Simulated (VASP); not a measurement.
# Fe in VASP: further runs

Runs on Fe. Level: LDA. Tasks: single point.

All numbers are computed with VASP 6.6.1; they aren't measurements. Logs are shortened: lines on timing, memory, paths and dates and some standing lists are left out, and cuts for length are marked.

### 1 The structure

The cell holds a slab with vacuum, 1 atom: a = 2.394 Å, b = 2.394 Å, c = 14.000 Å, α = 90.00°, β = 90.00°, γ = 90.00°.

The cell was built by a generator and needn't be a form met in nature.

### 2 Single point, LDA, collinear spin, typed start

INCAR

```
  PREC = Accurate
  ENCUT = 520
  EDIFF = 1E-6
  ISMEAR = -1
  SIGMA = 0.15
  LREAL = F
  LASPH = T
  NELM = 150
  ALGO = Normal
  ISIF = 2
  LWAVE = F
  LCHARG = F
  ISPIN = 2
  MAGMOM = 2.8
  LORBIT = 11
  LMAXMIX = 4
  NBANDS = 14
```

KPOINTS

```
Automatic mesh
0
Gamma
  16 16 1
```

POSCAR

```
Fe
1.0
    2.3940000000      0.0000000000      0.0000000000
    0.0000000000      2.3940000000      0.0000000000
    0.0000000000      0.0000000000     14.0000000000
Fe
1
Direct
    0.0000000000      0.0000000000      0.5000000000
```

Potentials or basis: VASP PAW LDA potentials, release 64 (Fe).

The run is started by

```
> cat potpaw_LDA.64/Fe/POTCAR > POTCAR
> mpirun -np 1 vasp_std > vasp.out
```

OUTCAR:

```text
PREC = Accurate
   ENCUT = 520
   EDIFF = 1E-6
   ISMEAR = -1
   LREAL = F
   LASPH = T
   NELM = 150
   ISIF = 2
   ISPIN = 2
   LORBIT = 11

 ion  position               nearest neighbor table
   1  0.000  0.000  0.500-

  LATTYP: Found a simple tetragonal cell.
 ALAT       =     2.3940000000
 C/A-ratio  =     5.8479532164

  Lattice vectors:

 A1 = (   2.3940000000,   0.0000000000,   0.0000000000)
 A2 = (   0.0000000000,   2.3940000000,   0.0000000000)
 A3 = (   0.0000000000,   0.0000000000,  14.0000000000)

Analysis of symmetry for initial positions (statically):
=====================================================================
 Subroutine PRICEL returns:
 Original cell was already a primitive cell.

 Routine SETGRP: Setting up the symmetry group for a
 simple tetragonal supercell.

 Subroutine GETGRP returns: Found 16 space group operations
 (whereof 16 operations were pure point group operations)
 out of a pool of 16 trial point group operations.

The static configuration has the point symmetry D_4h.

Analysis of symmetry for dynamics (positions and initial velocities):
=====================================================================
 Subroutine PRICEL returns:
 Original cell was already a primitive cell.

 Routine SETGRP: Setting up the symmetry group for a
 simple tetragonal supercell.

 Subroutine GETGRP returns: Found 16 space group operations
 (whereof 16 operations were pure point group operations)
 out of a pool of 16 trial point group operations.

The dynamic configuration has the point symmetry D_4h.

Analysis of structural, dynamic, and magnetic symmetry:
=====================================================================
 Subroutine PRICEL returns:
 Original cell was already a primitive cell.

 Routine SETGRP: Setting up the symmetry group for a
 simple tetragonal supercell.

 Subroutine GETGRP returns: Found 16 space group operations
 (whereof 16 operations were pure point group operations)
 out of a pool of 16 trial point group operations.

The overall configuration has the point symmetry D_4h.

 Subroutine INISYM returns: Found 16 space group operations
 (whereof 16 operations are pure point group operations),
 and found     1 'primitive' translations

----------------------------------------------------------------------------------------

                                     Primitive cell

  volume of cell :      80.2373

  direct lattice vectors                    reciprocal lattice vectors
[... 125 lines left out ...]
 Free energy of the ion-electron system (eV)
  ---------------------------------------------------
  ext. energy  EPLUGINS =         0.00000000
  ---------------------------------------------------
  free energy    TOTEN  =        -6.87416749 eV

  energy without entropy =       -6.74240080  energy(sigma->0) =       -6.80828414

 E-fermi :  -3.2717     XC(G=0):  -3.3736

 val. band max:       -3.2737132214   @ k =   0.4375   0.3750   0.0000
 cond. band min:      -3.2579265864   @ k =   0.4375   0.3750   0.0000
 fundamental gap:      0.0157866350
 Fermi energy:        -3.2717057960

 spin component 1

 k-point     1 :       0.0000    0.0000    0.0000
  band No.  band energies     occupation
      1      -8.8500      1.00000
      2      -6.8700      1.00000
      3      -5.8625      1.00000
      4      -4.2018      0.99798
      5      -4.2018      0.99798
      6      -3.5727      0.88148
      7      -3.0272      0.16381
      8       1.1066      0.00000
      9       2.1755      0.00000
     10       2.6338      0.00000
     11       5.5331      0.00000
     12       6.2276      0.00000
     13      10.6969      0.00000
     14      11.4540      0.00000
[... 379 lines left out ...]
      3      -5.3804      1.00000
      4      -4.7148      0.99993
      5      -4.3352      0.99917
      6      -1.2028      0.00000
      7       1.7576      0.00000
      8       3.7405      0.00000
      9       5.9672      0.00000
     10       7.6826      0.00000
     11       8.1202      0.00000
     12       9.1428      0.00000
     13       9.2689      0.00000
     14       9.6478      0.00000

 [... further k-points ...]

 spin component 2

 k-point     1 :       0.0000    0.0000    0.0000
  band No.  band energies     occupation
      1      -8.1363      1.00000
      2      -5.0026      0.99999
      3      -3.7222      0.95272
      4      -2.6724      0.01807
      5      -1.6689      0.00002
      6      -1.6689      0.00002
      7      -0.8937      0.00000
      8       1.2225      0.00000
      9       2.2210      0.00000
     10       2.7782      0.00000
     11       5.6065      0.00000
     12       6.4286      0.00000
     13      10.7841      0.00000
     14      11.6719      0.00000
[... 379 lines left out ...]
      3      -3.3894      0.68666
      4      -2.2846      0.00138
      5      -1.8576      0.00008
      6      -0.3052      0.00000
      7       3.1058      0.00000
      8       4.3237      0.00000
      9       6.3524      0.00000
     10       7.7098      0.00000
     11       8.1993      0.00000
     12       9.2192      0.00000
     13       9.2934      0.00000
     14       9.7616      0.00000

 [... further k-points ...]

------------------------ aborting loop because EDIFF is reached ----------------------------------------

  FORCE on cell =-STRESS in cart. coord.  units (eV):
  Direction    XX          YY          ZZ          XY          YZ          ZX
  --------------------------------------------------------------------------------------
  -------------------------------------------------------------------------------------
  Total       -2.1797544     -2.1797544     -0.0002172      0.0000000      0.0000000     -0.0000000
  in kB      -43.5253041    -43.5253041     -0.0043366      0.0000000      0.0000000     -0.0000000
  external PRESSURE =     -29.0183149 kB  Pullay stress =       0.0000000 kB

 VOLUME and BASIS-vectors are now :
 -----------------------------------------------------------------------------
  energy-cutoff  :      520.00
  volume of cell :       80.24
      direct lattice vectors                 reciprocal lattice vectors
     2.394000000  0.000000000  0.000000000     0.417710944  0.000000000  0.000000000
     0.000000000  2.394000000  0.000000000     0.000000000  0.417710944  0.000000000
     0.000000000  0.000000000 14.000000000     0.000000000  0.000000000  0.071428571

 POSITION                                       TOTAL-FORCE (eV/Angst)
 -----------------------------------------------------------------------------------
      0.00000      0.00000      7.00000         0.000000      0.000000      0.000000
 -----------------------------------------------------------------------------------
    total drift:                               -0.000000      0.000000      0.000000

  FREE ENERGIE OF THE ION-ELECTRON SYSTEM (eV)
  ---------------------------------------------------
  free  energy   TOTEN  =        -6.8741674920 eV

  energy  without entropy=       -6.7424007979  energy(sigma->0) =       -6.80828414

 total charge

# of ion       s       p       d       tot
------------------------------------------
    1        0.478   0.259   6.216   6.952

 magnetization (x)

# of ion       s       p       d       tot
------------------------------------------
    1        0.027   0.007   2.688   2.722
```

OSZICAR:

```text
N       E                     dE             d eps       ncg     rms          rms(c)
DAV:   1     0.357869433139E+02    0.35787E+02   -0.27359E+03  2520   0.418E+02
DAV:   2    -0.613276181898E+01   -0.41920E+02   -0.36741E+02  2720   0.102E+02
DAV:   3    -0.740107616336E+01   -0.12683E+01   -0.12605E+01  3156   0.224E+01
[... 15 lines left out ...]
DAV:  19    -0.687412920944E+01   -0.61381E-04   -0.17922E-06  2700   0.468E-03    0.192E-03
DAV:  20    -0.687414997037E+01   -0.20761E-04   -0.55475E-07  2772   0.255E-03    0.113E-03
DAV:  21    -0.687416317777E+01   -0.13207E-04   -0.59199E-07  2580   0.182E-03    0.520E-04
DAV:  22    -0.687416672507E+01   -0.35473E-05   -0.65274E-08  2732   0.693E-04    0.362E-04
DAV:  23    -0.687416749198E+01   -0.76691E-06   -0.66753E-09  2584   0.454E-04
   1 F= -.68741675E+01 E0= -.68082841E+01  d E =-.131767E+00  mag=     2.8123
```

stdout:

```text
POSCAR found type information on POSCAR Fe
 POSCAR found :  1 types and       1 ions
 scaLAPACK will be used
 LDA part: xc-table for (Slater(with rela. corr.)+CA(PZ))
 , standard interpolation
 POSCAR, INCAR and KPOINTS ok, starting setup
 FFT: planning ... GRIDC
 FFT: planning ... GRID_SOFT
 FFT: planning ... GRID
 WAVECAR not read
 entering main loop
```

Run time: 1.8 min. Hardware: 1 thread of Intel Xeon 6975P-C (Granite Rapids), shared host; peak memory 0.21 GiB.

What came out:

- Free energy: -6.8742 eV
- Band gap on the k mesh: none (metal or under the smearing width)
- Net moment: 2.81 μB per cell
- Site moments: Fe +2.72 μB
- Valence electrons inside the program's atomic spheres: Fe 6.95

### 3 Single point, LDA, collinear spin, typed start

INCAR

```
ALGO = Normal
EDIFF = 1E-7
ENCUT = 520
ISIF = 2
ISMEAR = -1
ISPIN = 2
LASPH = T
LCHARG = F
LMAXMIX = 4
LORBIT = 11
LREAL = F
LWAVE = F
MAGMOM = 2.7
NBANDS = 14
NELM = 150
PREC = Accurate
SIGMA = 0.15
```

KPOINTS

```
k-points
0
Gamma
  16 16 1
```

POSCAR is that of step 2.

Potentials or basis: VASP PAW LDA potentials, release 64 (Fe).

The run is started by

```
> cat potpaw_LDA.64/Fe/POTCAR > POTCAR
> mpirun -np 1 vasp_std > vasp.out
```

Run time: 98 s. Hardware: 1 thread of Intel Xeon 6975P-C (Granite Rapids), shared host; peak memory 0.21 GiB.

It converged, with:

```
Free energy                                           : -6.8742 eV
Band gap on the k mesh                                : none (metal or under the smearing width)
Net moment                                            : 2.81 μB per cell
Site moments                                          : Fe +2.72 μB
Valence electrons inside the program's atomic spheres : Fe 6.95
```

Levels at points of the mesh, in eV from the Fermi level:
Spin up:
```csv
k point,band 3,band 4,band 5,band 6,band 7,band 8
"(0.00, 0.00, 0.00)",-2.59,-0.93,-0.93,-0.30,0.24,4.38
"(0.50, 0.00, 0.00)",-1.54,-1.41,-0.76,1.12,4.87,6.44
"(0.50, 0.50, 0.00)",-2.44,-1.29,0.73,7.29,7.29,12.11
```
Spin down:
| k point | band 1 | band 2 | band 3 | band 4 | band 5 | band 6 |
| --- | --- | --- | --- | --- | --- | --- |
| (0.00, 0.00, 0.00) | -4.86 | -1.73 | -0.45 | 0.60 | 1.60 | 1.60 |
| (0.50, 0.00, 0.00) | -1.55 | -1.09 | 0.89 | 1.08 | 1.57 | 1.80 |
| (0.50, 0.50, 0.00) | -2.27 | -0.21 | -0.21 | 1.46 | 3.07 | 7.94 |

### 4 Single point, LDA, collinear spin, typed start

INCAR

```
PREC = Accurate ; ENCUT = 520
EDIFF = 1E-7 ; ISMEAR = -1
SIGMA = 0.15 ; LREAL = False
LASPH = True ; NELM = 150
ALGO = Normal ; ISIF = 2
LWAVE = False ; LCHARG = False
ISPIN = 2 ; MAGMOM = 2.8 -2.8
LORBIT = 11 ; LMAXMIX = 4
GGA = CA ; NBANDS = 19
```

KPOINTS

```
Automatic mesh
0
Gamma
  8 16 1
```

POSCAR

```
Fe
1.0
    4.7880000000      0.0000000000      0.0000000000
    2.3940000000      2.3940000000      0.0000000000
    0.0000000000      0.0000000000     14.0000000000
Fe
2
Direct
    0.0000000000      0.0000000000      0.5000000000
    0.5000000000      0.0000000000      0.5000000000
```

Potentials or basis: VASP PAW LDA potentials, release 64 (Fe).

The run is started by

```
> cat potpaw_LDA.64/Fe/POTCAR > POTCAR
> mpirun -np 1 vasp_std > vasp.out
```

OUTCAR:

```text
PREC = Accurate
   ENCUT = 520
   EDIFF = 1E-7
   ISMEAR = -1
   LREAL = False
   LASPH = True
   NELM = 150
   ISIF = 2
   ISPIN = 2
   LORBIT = 11
   GGA = CA

 ion  position               nearest neighbor table
   1  0.000  0.000  0.500-   2 2.39   2 2.39   2 2.39   2 2.39
   2  0.500  0.000  0.500-   1 2.39   1 2.39   1 2.39   1 2.39

  LATTYP: Found a simple tetragonal cell.
 ALAT       =     3.3856272683
 C/A-ratio  =     4.1351273754

  Lattice vectors:

 A1 = (   2.3940000000,  -2.3940000000,   0.0000000000)
 A2 = (   2.3940000000,   2.3940000000,   0.0000000000)
 A3 = (   0.0000000000,   0.0000000000,  14.0000000000)

Analysis of symmetry for initial positions (statically):
=====================================================================
 Subroutine PRICEL returns following result:

  LATTYP: Found a simple tetragonal cell.
 ALAT       =     2.3940000000
 C/A-ratio  =     5.8479532164
[... 12 lines left out ...]
 Subroutine GETGRP returns: Found 16 space group operations
 (whereof 16 operations were pure point group operations)
 out of a pool of 16 trial point group operations.

The static configuration has the point symmetry D_4h.

Analysis of symmetry for dynamics (positions and initial velocities):
=====================================================================
 Subroutine PRICEL returns following result:

  LATTYP: Found a simple tetragonal cell.
 ALAT       =     2.3940000000
 C/A-ratio  =     5.8479532164
[... 12 lines left out ...]
 Subroutine GETGRP returns: Found 16 space group operations
 (whereof 16 operations were pure point group operations)
 out of a pool of 16 trial point group operations.

The dynamic configuration has the point symmetry D_4h.

Analysis of structural, dynamic, and magnetic symmetry:
=====================================================================
 Subroutine PRICEL returns following result:

  LATTYP: Found a simple tetragonal cell.
 ALAT       =     2.3940000000
 C/A-ratio  =     5.8479532164
[... 12 lines left out ...]
 Subroutine GETGRP returns: Found 16 space group operations
[... 145 lines left out ...]
  ---------------------------------------------------
  free energy    TOTEN  =       -13.27427858 eV

  energy without entropy =      -12.74755984  energy(sigma->0) =      -13.01091921

 E-fermi :  -3.3205     XC(G=0):  -3.3777

 val. band max:       -3.3706937556   @ k =  -0.3750   0.1250   0.0000
 cond. band min:      -3.3113057979   @ k =   0.0000   0.0625   0.0000
 fundamental gap:      0.0593879577
 Fermi energy:        -3.3205371445

 spin component 1

 k-point     1 :       0.0000    0.0000    0.0000
  band No.  band energies     occupation
      1      -8.6964      1.00000
      2      -7.0047      1.00000
      3      -6.4590      1.00000
      4      -5.5664      1.00000
      5      -5.3875      1.00000
      6      -5.3875      1.00000
[... 505 lines left out ...]
      6      -4.6209      0.99983
[... 11 lines left out ...]
     18       6.0518      0.00000
     19       6.4794      0.00000

 [... further k-points ...]

 spin component 2

 k-point     1 :       0.0000    0.0000    0.0000
  band No.  band energies     occupation
      1      -8.6964      1.00000
      2      -7.0047      1.00000
      3      -6.4590      1.00000
      4      -5.5664      1.00000
      5      -5.3875      1.00000
      6      -5.3875      1.00000
[... 505 lines left out ...]
      6      -4.6209      0.99983
[... 11 lines left out ...]
     18       6.0518      0.00000
     19       6.4794      0.00000

 [... further k-points ...]

------------------------ aborting loop because EDIFF is reached ----------------------------------------

  FORCE on cell =-STRESS in cart. coord.  units (eV):
  Direction    XX          YY          ZZ          XY          YZ          ZX
  --------------------------------------------------------------------------------------
  -------------------------------------------------------------------------------------
  Total       -5.5964933     -5.5964933      0.0006773      0.0000000      0.0000000     -0.0000000
  in kB      -55.8753484    -55.8753484      0.0067622      0.0000000      0.0000000     -0.0000000
  external PRESSURE =     -37.2479782 kB  Pullay stress =       0.0000000 kB

 VOLUME and BASIS-vectors are now :
 -----------------------------------------------------------------------------
  energy-cutoff  :      520.00
  volume of cell :      160.47
      direct lattice vectors                 reciprocal lattice vectors
     4.788000000  0.000000000  0.000000000     0.208855472 -0.208855472  0.000000000
     2.394000000  2.394000000  0.000000000     0.000000000  0.417710944  0.000000000
     0.000000000  0.000000000 14.000000000     0.000000000  0.000000000  0.071428571

 POSITION                                       TOTAL-FORCE (eV/Angst)
 -----------------------------------------------------------------------------------
      0.00000      0.00000      7.00000        -0.000000      0.000000      0.000000
      2.39400      0.00000      7.00000         0.000000     -0.000000      0.000000
 -----------------------------------------------------------------------------------
    total drift:                                0.000000     -0.000000      0.000000

  FREE ENERGIE OF THE ION-ELECTRON SYSTEM (eV)
  ---------------------------------------------------
  free  energy   TOTEN  =       -13.2742785818 eV

  energy  without entropy=      -12.7475598430  energy(sigma->0) =      -13.01091921

 total charge

# of ion       s       p       d       tot
------------------------------------------
    1        0.484   0.276   6.175   6.935
    2        0.484   0.276   6.175   6.935
--------------------------------------------------
tot          0.968   0.552  12.349  13.870

 magnetization (x)

# of ion       s       p       d       tot
------------------------------------------
    1        0.062   0.018   2.128   2.208
    2       -0.062  -0.018  -2.128  -2.208
--------------------------------------------------
tot          0.000   0.000   0.000   0.000
```

It took 3.7 min on 1 thread of Intel Xeon 6975P-C (Granite Rapids), shared host; peak memory 0.31 GiB.

What came out:

| Item | Value |
| --- | --- |
| Free energy | -13.2743 eV |
| Band gap on the k mesh | none (metal or under the smearing width) |
| Net moment | 0.00 μB per cell |
| Site moments | Fe +2.21, -2.21 μB |
| Valence electrons inside the program's atomic spheres | Fe 6.93 |

Levels at points of the mesh, in eV from the Fermi level:
Spin up:
| k point | band 4 | band 5 | band 6 | band 7 | band 8 | band 9 | band 10 | band 11 |
| --- | --- | --- | --- | --- | --- | --- | --- | --- |
| (0.00, 0.00, 0.00) | -2.25 | -2.07 | -2.07 | 0.27 | 0.40 | 0.40 | 0.40 | 0.73 |
| (0.50, 0.00, 0.00) | -2.10 | -1.98 | -1.78 | -0.76 | -0.68 | -0.52 | 0.09 | 0.13 |
| (0.00, 0.50, 0.00) | -2.65 | -1.57 | -1.29 | 0.37 | 0.37 | 0.42 | 0.42 | 1.21 |
Spin down:
| k point | band 3 | band 4 | band 5 | band 6 | band 7 | band 8 | band 9 | band 10 | band 11 | band 12 |
| --- | --- | --- | --- | --- | --- | --- | --- | --- | --- | --- |
| (0.00, 0.00, 0.00) | -3.14 | -2.25 | -2.07 | -2.07 | 0.27 | 0.40 | 0.40 | 0.40 | 0.73 | 1.62 |
| (0.50, 0.00, 0.00) | -2.22 | -2.10 | -1.98 | -1.78 | -0.76 | -0.68 | -0.52 | 0.09 | 0.13 | 0.77 |
| (0.00, 0.50, 0.00) | -2.65 | -2.65 | -1.57 | -1.29 | 0.37 | 0.37 | 0.42 | 0.42 | 1.21 | 1.21 |
